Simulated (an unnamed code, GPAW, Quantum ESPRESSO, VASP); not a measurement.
## One structure in several programs: SrSi2Ag2 (P1, 5 atoms in the cell)

Self-consistent single point.

```
CELL_PARAMETERS angstrom
     -2.19176     2.19176     5.25626
      2.19176    -2.19176     5.25626
      2.19176     2.19176    -5.25626
ATOMIC_POSITIONS crystal
  Sr 0.99280 0.00080 0.99900
  Si 0.62409 0.61845 0.01531
  Si 0.39872 0.39303 0.01093
  Ag 0.73510 0.24204 0.48545
  Ag 0.24928 0.74569 0.48931
```

Shared settings, as the unnamed code writes them: kpoints.mp_grid.grid = 4 4 6; scf.occupations.method = fermi_dirac; scf.occupations.width = 0.05 eV. Potentials and cutoffs stand in the table. From this mesh Quantum ESPRESSO made 128 k-points, the unnamed code and GPAW 52, so the sampling is not quite the same.

```
code                                                                      model  pressure (GPa)  largest force (eV/Å)   cutoff
----------------  -------------------------------------------------------------  --------------  --------------------  -------
GPAW              LDA (Perdew-Wang 92), GPAW PAW datasets LDA (gpaw-data 1.0.1)           -4.79                 0.377   550 eV
unnamed                                     LDA (PW92), PAW files made with PBE           -5.09                 0.364  default
Quantum ESPRESSO            LDA (PZ), GBRV 1.5 ultrasoft (LDA) pseudopotentials           -5.68                 0.361    40 Ry
VASP                               LDA (PZ), VASP's LDA PAW potentials (set 64)           -5.01                 0.363   300 eV
```

Size of the force on each atom (eV/Å): Sizes of forces hide their directions.

```json
[
 {"code": "GPAW", "Sr1": "0.210", "Si2": "0.267", "Si3": "0.377", "Ag4": "0.255", "Ag5": "0.181"},
 {"code": "unnamed code", "Sr1": "0.207", "Si2": "0.261", "Si3": "0.364", "Ag4": "0.253", "Ag5": "0.179"},
 {"code": "Quantum ESPRESSO", "Sr1": "0.209", "Si2": "0.263", "Si3": "0.361", "Ag4": "0.254", "Ag5": "0.182"},
 {"code": "VASP", "Sr1": "0.210", "Si2": "0.263", "Si3": "0.363", "Ag4": "0.260", "Ag5": "0.183"}
]
```

The spread over the programs that give each value: pressure within 0.89 GPa; largest force within 0.016 eV/Å. Most of the spread in pressure comes from Quantum ESPRESSO's row, and it may hold effects of cutoff and k-points as well as of the potentials.

The unnamed code's pressure is given at a fixed set of plane waves, as the other plane-wave codes print theirs. The same LDA comes in different parametrisations, which differ slightly.

VASP's run is marked for a possible Pulay error in its stress at this cutoff; no cutoff test was made.

The starting cell comes from a database of computed structures (which also holds hypothetical and non-ambient phases and stackings), without a prior relaxation at this level. Its atoms were displaced at random from the sites of space group no. 139.

Left out of this page: CP2K and SIESTA (not drawn, or without a comparable value).

Keys are those of the unnamed code.
